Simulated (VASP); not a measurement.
Input:

```
Cu3N
1.0
    3.79224     0.00000     0.00000
    0.00000     3.79224     0.00000
    0.00000     0.00000     3.79224
N Cu
1 3
Cartesian
  0.00000   0.00000   0.00000
  1.89612   0.00000   0.00000
  0.00000   0.00000   1.89612
  0.00000   1.89612   0.00000
```

Calculation: r2SCAN meta-GGA with spin-orbit coupling, VASP's PBE PAW potentials (set 64) (plane waves; VASP). Numerical set-up: 520 eV cut-off, 5×5×5 Γ-centred mesh, Gaussian smearing of 0.050 eV, potentials N Cu.

Task: What does the run give for the energy per atom (σ→0), band gap (over mesh and band path) with the smallest direct gap where there is one?

Result: 
- band gap (over mesh and band path) = 0.20 eV
- smallest direct gap (over mesh and band path) = 0.86 eV
- energy per atom (σ→0) = -10188 meV/atom

Total energies compare only between runs with the same potentials, cut-off and functional.

The structure was generated: Cu3N was put into the ReO3 type (Pm-3m), which need not be its known phase. It was relaxed first, which changed the volume by +23 %.
